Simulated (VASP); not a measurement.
```
AlTi
1.0
    2.82931     0.00000     0.00000
    0.00000     2.78428     0.00000
    0.00000     0.00000     3.96764
Ti Al
1 1
Direct
  0.00000   0.00000   0.00000
  0.52424   0.50000   0.50000
```

Level of theory: PBE GGA, VASP's PBE PAW potentials (set 64) (plane waves; VASP). Numerical set-up: 400 eV cut-off, 12×12×8 Γ-centred mesh, first-order Methfessel-Paxton smearing of 0.10 eV, potentials Ti_sv Al.

### Question
What does the run give for the energy per atom (σ→0), pressure, largest force, band gap (on the k-mesh) with the smallest direct gap where there is one?

### Answer

The band gap (on the k-mesh) is none (metal, semimetal or under 0.01 eV) and the energy per atom (σ→0) is -6.178 eV/atom. The pressure is 4.36 GPa. The largest force is 0.349 eV/Å.

The compound is TiAl in the L1_0 structure. The cell was not relaxed at this level, atoms are displaced from their ideal sites. The electron count is odd and the run is not spin-polarised, which forces a metal.
